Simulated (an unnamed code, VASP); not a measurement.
## Cross-check of SiC ((6,0) SiC nanotube) between VASP and the unnamed code

Wanted: the spread between two codes on one cell, functional and k mesh. Of the first pair: The structure shown is the start of the unnamed-code relaxation below; VASP solves that cell, so the two are compared at the walk's first step.

Program: the unnamed code. Level of theory: plane waves, with VASP 6.6.1 beside it; PBE. Results are calculated unless marked as measured.

**1. Set-up**

The cell holds 24 atoms: 12 Si and 12 C. Its edges and angles: a = 12.721 Å, b = 12.721 Å, c = 5.370 Å, α = 90.0°, β = 90.0°, γ = 90.0°. Vacuum lies along a and b. The structure's axis is c.

**2. The unnamed code: relaxation, PBE**

The unnamed code runs on its default PAW (the set named soft_2) files.

The two programs are compared at the cell with which this relaxation starts, whose forces are those of its first step.

Input file input.yaml:

```yaml
crystal:
  lattice:
    - [12.721, 0.0, 0.0]
    - [0.0, 12.721, 0.0]
    - [0.0, 0.0, 5.37]
  atoms:
    - { symbol: Si, position: [0.732746823, 0.500010704, 0.0] }
    - { symbol: C, position: [0.267274585, 0.500010704, 0.333333333] }
    - { symbol: C, position: [0.383642645, 0.701566096, 0.333333333] }
    - { symbol: C, position: [0.383642645, 0.298455313, 0.333333333] }
    - { symbol: C, position: [0.616378764, 0.701566096, 0.333333333] }
    - { symbol: C, position: [0.616378764, 0.298455313, 0.333333333] }
    - { symbol: C, position: [0.732746823, 0.500010704, 0.333333333] }
    - { symbol: Si, position: [0.298455313, 0.616378764, 0.5] }
    - { symbol: Si, position: [0.298455313, 0.383642645, 0.5] }
    - { symbol: Si, position: [0.500010704, 0.732746823, 0.5] }
    - { symbol: Si, position: [0.500010704, 0.267274585, 0.5] }
    - { symbol: Si, position: [0.701566096, 0.616378764, 0.5] }
    - { symbol: Si, position: [0.701566096, 0.383642645, 0.5] }
    - { symbol: C, position: [0.298455313, 0.616378764, 0.833333333] }
    - { symbol: C, position: [0.298455313, 0.383642645, 0.833333333] }
    - { symbol: C, position: [0.500010704, 0.732746823, 0.833333333] }
    - { symbol: C, position: [0.500010704, 0.267274585, 0.833333333] }
    - { symbol: C, position: [0.701566096, 0.616378764, 0.833333333] }
    - { symbol: C, position: [0.701566096, 0.383642645, 0.833333333] }
    - { symbol: Si, position: [0.267274585, 0.500010704, 0.0] }
    - { symbol: Si, position: [0.383642645, 0.701566096, 0.0] }
    - { symbol: Si, position: [0.383642645, 0.298455313, 0.0] }
    - { symbol: Si, position: [0.616378764, 0.701566096, 0.0] }
    - { symbol: Si, position: [0.616378764, 0.298455313, 0.0] }
kpoints:
  mp_grid: { grid: [1, 1, 15] }
scf:
  occupations: { method: fermi_dirac, width: 0.05 }
hamiltonian:
  xc: pbe
relax:
  cell: { fix: [a, b, alpha, beta, gamma] }
  max_steps: 45
  f_tol: 0.03
```

Started as:

```
$ dft run input.yaml --threads 4 --pin off --max-ram 16384MiB --backend cpu --events-out ev --progress --plain --runs-dir out
```

Numbers of over 12 decimals in the logs are rounded to 6 here.

The program printed:

```text
Engine: dft, aarch64-unknown-linux-gnu
Pseudopotentials: kind: paw
Pseudopotential: Si, paw, valence charge 4, recommended cutoff 420 eV (normal), Si.paw
Pseudopotential: C, paw, valence charge 4, recommended cutoff 420 eV (normal), C.paw
Functional definition: PBE
  parameter kappa = 0.804
  parameter beta = 0.066725
  exchange = pbe_x(kappa = kappa, mu = beta*pi^2/3)
  correlation = pbe_c(beta = beta)
Crystal: 24 atoms, lattice volume = 868.994 Å³
Basis set: ecut = 420 eV, 16937 PW (Γ), exchange–correlation on 180×180×72 points (8 copies of the dense FFT grid, shifted against one another)
Bands: 72, of which v1, the nominal top of the filled ones, is band 48 counted from 1 (47 counted from 0)
Symmetry: 8 space group operations
Space group: P42mc (ITA 105), of the structure as read, at distance tolerance 9.5e-5 Å
k-points: 8 of 15 (time reversal used)
Non-local potential: Si, projectors of the file, l = 0: 2, l = 1: 2, l = 2: 2
Non-local potential: C, projectors of the file, l = 0: 2, l = 1: 2, l = 2: 1
PAW form: soft (Blöchl's): semilocal exchange-correlation on the pseudo side does not see the compensation charge
PAW one-centre angular grid: Si, 110 points (default); XC on 64 Gauss nodes
PAW one-centre angular grid: C, 110 points (default); XC on 64 Gauss nodes
Initial density: superposition of atomic densities (neutral atoms: chi_scale 0, normalization atom), corrected by the library's trained network
Initial wavefunctions: pseudopotential atomic-orbital guess
Functional: x = pbe(κ = 0.804, μ = 0.219515), c = pbe(β = 0.066725)
SCF iter   1: F=—  HF=-10628.758286 eV  |F-HF|=—  |Δ(HF+E_count)|=         —  Δρ=2.64e-3  dr2=4.94e-2  ethr=1.77e-3  ⟨swp⟩=10.5  Hψ=3815  notcnv=0  defer=60
preconditioner: auto → Resta (q_TF=auto, 1.890 Å⁻¹)  ε∞=2.6  [insulator: Δε(μ)=0.581 eV  Ē_g=9.770 eV  σ=0.050 eV  W_gap=0.99  n_scr=102 (ndim 8)  ℏωp=12.3 eV  f_vac=0.518  D(μ)=0.04/eV (n_scr^D=0)  ε∞_Penn≈2.6  vacuum switching on, ρ_ref=6.9e-3 e/Å³]
SCF iter   2: F=—  HF=-10628.768027 eV  |F-HF|=—  |Δ(HF+E_count)|=   9.74e-3  Δρ=1.37e-3  dr2=1.38e-2  ethr=5.15e-5  ⟨swp⟩=2.1  Hψ=1034  notcnv=0  defer=132
SCF iter   3: F=—  HF=-10628.775700 eV  |F-HF|=—  |Δ(HF+E_count)|=   7.67e-3  Δρ=3.17e-4  dr2=2.29e-3  ethr=1.43e-5  ⟨swp⟩=2.1  Hψ=859  notcnv=0  defer=132
SCF iter   4: F=—  HF=-10628.775363 eV  |F-HF|=—  |Δ(HF+E_count)|=   3.37e-4  Δρ=9.60e-5  dr2=1.18e-4  ethr=2.38e-6  ⟨swp⟩=2.0  Hψ=692  notcnv=0  defer=132
SCF iter   5: F=—  HF=-10628.775397 eV  |F-HF|=—  |Δ(HF+E_count)|=   3.47e-5  Δρ=4.40e-5  dr2=2.63e-5  ethr=1.23e-7  ⟨swp⟩=2.0  Hψ=824  notcnv=0  defer=132
SCF iter   6: F=—  HF=-10628.776245 eV  |F-HF|=—  |Δ(HF+E_count)|=   8.48e-4  Δρ=1.17e-5  dr2=1.26e-6  ethr=2.74e-8  ⟨swp⟩=2.0  Hψ=802  notcnv=0  defer=132
SCF iter   7: F=—  HF=-10628.776246 eV  |F-HF|=—  |Δ(HF+E_count)|=   6.49e-7  Δρ=6.79e-6  dr2=6.06e-7  ethr=1.31e-9  ⟨swp⟩=2.0  Hψ=822  notcnv=0  defer=132
SCF iter   8: F=-10628.776246 eV  HF=-10628.776246 eV  |F-HF|=5.96e-9  |Δ(HF+E_count)|=   8.79e-8  Δρ=1.95e-6  dr2=3.85e-8  ethr=1.04e-10  ⟨swp⟩=3.5  Hψ=2164  notcnv=0
SCF 1 converged in 8 iterations: F = -10628.776246 eV  dr2 = 3.85e-8
  greatest PAW one-centre occupation: 0.655 electrons in one spin orbital (limit 2), on the C atom at site 5 (counted from 0), in its partial waves of l = 0
relax step   1: F+E_penalty+E_count = -10628.77624584 eV  Δ(F+E_penalty+E_count) = +0.000e0 eV  max|allowed force component| = 1.045e0 eV/Å  Δτ_max = 0.0000 Å  P = +1.343 GPa  Ω = 868.994 Å³  fix = [a, b, alpha, beta, gamma]  reactions: a +2.031, b +2.031 GPa  (8 SCF iters, dr2 threshold 1.00e-7 eV, accepted)
[...]
relax step   3: F+E_penalty+E_count = -10629.62263874 eV  Δ(F+E_penalty+E_count) = -3.494e-2 eV  max|allowed force component| = 4.084e-2 eV/Å  Δτ_max = 0.0284 Å  P = +0.002 GPa  Ω = 860.863 Å³  energy of the carried Pulay correction = +3.904e-3 eV  fix = [a, b, alpha, beta, gamma]  reactions: a +0.000, b +0.000 GPa  (6 SCF iters, dr2 threshold 2.40e-6 eV, accepted)
[...]
relax step   4: F+E_penalty+E_count = -10629.62296321 eV  Δ(F+E_penalty+E_count) = -3.245e-4 eV  max|allowed force component| = 1.327e-2 eV/Å  Δτ_max = 0.0019 Å  P = -0.001 GPa  Ω = 861.246 Å³  energy of the carried Pulay correction = +3.719e-3 eV  fix = [a, b, alpha, beta, gamma]  reactions: a +0.005, b +0.005 GPa  (5 SCF iters, dr2 threshold 1.04e-7 eV, accepted)
[...]
relax step   5: F+E_penalty+E_count = -10629.61948278 eV  Δ(F+E_penalty+E_count) = +3.480e-3 eV  max|allowed force component| = 1.345e-2 eV/Å  Δτ_max = 0.0000 Å  P = -0.006 GPa  Ω = 861.246 Å³  fix = [a, b, alpha, beta, gamma]  reactions: a +0.002, b +0.002 GPa  stress off target by 2.26e-2 GPa on what of the cell is left free  SCF on the basis re-selected at this cell (its energy is not comparable with the rows above)  (5 SCF iters)
basis re-selected at this cell: Δ(F+E_penalty+E_count) = +3.480e-3 eV, ΔP = -0.005 GPa vs the last step (what re-selecting the basis moved, of the pressure what is left beyond the Pulay correction that the steps carried, after the strain that the cell walked since its last selection, with what the two solves' SCF thresholds leave and, on support functions, any second-order correction that the steps lacked; it is no m [...]
SCF converged after 5 iterations
Free energy (F): -10629.619483 eV
Harris-Foulkes:  -10629.619483 eV  (|F-HF|=3.09e-11)
Internal energy: -10629.619280 eV  (E = F + TS)
E sigma→0 (E₀):  -10629.619382 eV
Entropy (-TS):   -0.000202 eV (-0.008 meV/atom)
Fermi energy:    -0.425020 eV
--- Per-component energies (eV) ---
  E_band       = -629.953670
  E_kinetic    = 1577.018163
  E_local      = -12019.862305  (includes V_loc(G=0)·N_el)
  E_nonlocal   = 630.451711
  E_hartree    = 5283.849961
  E_xc         = -1240.907929
  E_vxc        = -1276.909413  (∫ρ·V_xc dr)
  E_paw        = -7343.295449  (= ΣΔE_a)
  E_vpaw       = -108.352112  (= ΣTr[D̂ρ^β])
  E_aug_tail   = 0.000176  (compensation charges beyond the density's cutoff)
  E_ewald      = 2483.126392
  E_smearing   = -0.000202  (= −TS)
  E_closure    = -0.000000  (closes the sum)
  Σ components = -10629.619483   (vs F -10629.619483, Δ=0.00e0)
--- Forces (eV/Å), atoms counted from 1 ---
  atom   1  Si     0.00489555     0.00000000     0.01199690
  atom   2  C      0.00063177    -0.00000000    -0.01143705
  atom   3  C     -0.00001017    -0.00002942    -0.01344750
  atom   4  C     -0.00001017     0.00002942    -0.01344750
  atom   5  C      0.00001017    -0.00002942    -0.01344750
  atom   6  C      0.00001017     0.00002942    -0.01344750
  atom   7  C     -0.00063177    -0.00000000    -0.01143705
  atom   8  Si    -0.00077940    -0.00040883     0.01316790
  atom   9  Si    -0.00077940     0.00040883     0.01316790
  atom  10  Si    -0.00000000     0.00489555     0.01199690
  atom  11  Si    -0.00000000    -0.00489555     0.01199690
  atom  12  Si     0.00077940    -0.00040883     0.01316790
  atom  13  Si     0.00077940     0.00040883     0.01316790
  atom  14  C      0.00002942     0.00001017    -0.01344750
  atom  15  C      0.00002942    -0.00001017    -0.01344750
  atom  16  C      0.00000000    -0.00063177    -0.01143705
  atom  17  C      0.00000000     0.00063177    -0.01143705
  atom  18  C     -0.00002942     0.00001017    -0.01344750
  atom  19  C     -0.00002942    -0.00001017    -0.01344750
  atom  20  Si    -0.00489555     0.00000000     0.01199690
  atom  21  Si     0.00040883     0.00077940     0.01316790
  atom  22  Si     0.00040883    -0.00077940     0.01316790
  atom  23  Si    -0.00040883     0.00077940     0.01316790
  atom  24  Si    -0.00040883    -0.00077940     0.01316790
  max |Σ_I F_I| component: 2.61e-6 eV/Å
--- Stress (GPa, compression-positive) ---
        0.002400       0.000000       0.000000
        0.000000       0.002400      -0.000000
        0.000000      -0.000000      -0.022621
  P = ⅓ Tr σ = -0.0059 GPa (-0.059 kbar)
--- Relaxed structure (4 steps of the walk, 4 accepted, 1 SCFs on fresh bases) ---
  F+E_penalty+E_count = -10629.61948278 eV   max|allowed force component| = 1.345e-2 eV/Å   (the final SCF, on the basis selected at the relaxed cell)
  cell:  # Å, volume = 861.2463 Å³
    - [12.721, 0, 0]
    - [0, 12.721, 0]
    - [0, 0, 5.322123]
  atoms:
    - { symbol: Si, position: [0.731570, 0.500011, -0.000713857] }
    - { symbol: C, position: [0.257233, 0.500011, 0.334039] }
    - { symbol: C, position: [0.378577, 0.710333, 0.334054] }
    - { symbol: C, position: [0.378577, 0.289689, 0.334054] }
    - { symbol: C, position: [0.621444, 0.710333, 0.334054] }
    - { symbol: C, position: [0.621444, 0.289689, 0.334054] }
    - { symbol: C, position: [0.742788, 0.500011, 0.334039] }
    - { symbol: Si, position: [0.299386, 0.615851, 0.499284] }
    - { symbol: Si, position: [0.299386, 0.384170, 0.499284] }
    - { symbol: Si, position: [0.500011, 0.731570, 0.499286] }
    - { symbol: Si, position: [0.500011, 0.268452, 0.499286] }
    - { symbol: Si, position: [0.700636, 0.615851, 0.499284] }
    - { symbol: Si, position: [0.700636, 0.384170, 0.499284] }
    - { symbol: C, position: [0.289689, 0.621444, 0.834054] }
    - { symbol: C, position: [0.289689, 0.378577, 0.834054] }
    - { symbol: C, position: [0.500011, 0.742788, 0.834039] }
    - { symbol: C, position: [0.500011, 0.257233, 0.834039] }
    - { symbol: C, position: [0.710333, 0.621444, 0.834054] }
    - { symbol: C, position: [0.710333, 0.378577, 0.834054] }
    - { symbol: Si, position: [0.268452, 0.500011, -0.000713857] }
    - { symbol: Si, position: [0.384170, 0.700636, -0.0007164] }
    - { symbol: Si, position: [0.384170, 0.299386, -0.0007164] }
    - { symbol: Si, position: [0.615851, 0.700636, -0.0007164] }
    - { symbol: Si, position: [0.615851, 0.299386, -0.0007164] }
```

Wall time 63 s (4 threads of Arm Neoverse V1, shared host); peak memory 1.6 GiB.

(Continued in part 2 of 3.)

[Lines on the potential files, build, host, timing and source positions are cut from VASP's logs without a mark.]

[Logs are printed without paths, hosts, clocks, repeated set-up lines and the standing remarks that a program may print on its own settings, such as how far it seeks lower states.]

[Hosts, paths, dates, database ids (printed as entryN), source tags and the programs' standing remarks are cut or masked in the printed files.]

[VASP runs that did not converge can be left out without a line of their own.]
